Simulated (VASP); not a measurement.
VASP input:

File KPOINTS:
```
Automatic mesh
0
Gamma
7 7 4
0 0 0
```

### POSCAR
```
TiSe2
1
    1.8054000000    -3.1270450000     0.0000000000
    1.8054000000     3.1270450000     0.0000000000
    0.0000000000     0.0000000000     6.1302000000
Ti Se
1 2
Direct
  0.0000000000   0.0000000000   0.0000000000
  0.3333330000   0.6666670000   0.2550000000
  0.6666670000   0.3333330000   0.7450000000
```

INCAR:
```
SYSTEM = TiSe2
PREC = Accurate
ENCUT = 400
EDIFF = 1E-6
NELM = 100
ALGO = Normal
LREAL = .FALSE.
LASPH = .TRUE.
ISMEAR = 1
SIGMA = 0.1
GGA = PE
LMAXMIX = 4
LWAVE = .FALSE.
LCHARG = .FALSE.
ISIF = 2
```

POTCAR, in this order: Ti_sv Se (PBE.64 set). Program: vasp_gam.

Q: Does this input run properly? What does VASP do?

A: There is a fault: the Γ-only program was given a k-mesh. VASP stops with an error: You are using the Gamma-point-only version with more than one k-point or some other non-Gamma k-point. ----> I REFUSE TO CONTINUE WITH THIS SICK JOB ... BYE!!! <----

standard output:
```
 POSCAR found type information on POSCAR TiSe
 POSCAR found :  2 types and       3 ions
 Reading from existing POTCAR
 Reading from existing POTCAR
 LDA part: xc-table for (Slater+PW92), standard interpolation

 -----------------------------------------------------------------------------
|                                                                             |
|     EEEEEEE  RRRRRR   RRRRRR   OOOOOOO  RRRRRR      ###     ###     ###     |
|     E        R     R  R     R  O     O  R     R     ###     ###     ###     |
|     E        R     R  R     R  O     O  R     R     ###     ###     ###     |
|     EEEEE    RRRRRR   RRRRRR   O     O  RRRRRR       #       #       #      |
|     E        R   R    R   R    O     O  R   R                               |
|     E        R    R   R    R   O     O  R    R      ###     ###     ###     |
|     EEEEEEE  R     R  R     R  OOOOOOO  R     R     ###     ###     ###     |
|                                                                             |
|     You are using the Gamma-point-only version with more than one           |
|     k-point or some other non-Gamma k-point.                                |
|                                                                             |
|       ---->  I REFUSE TO CONTINUE WITH THIS SICK JOB ... BYE!!! <----       |
|                                                                             |
 -----------------------------------------------------------------------------
```

To mend it, run vasp_std.

The mended run (PBE GGA, plane waves, VASP's PBE PAW potentials (set 64)) converges, and its OSZICAR ends with
```
   1 F= -.18146029E+02 E0= -.18146120E+02  d E =0.272334E-03
```

The compound is TiSe2 in the 1T layered structure. The cell was not relaxed at this level.
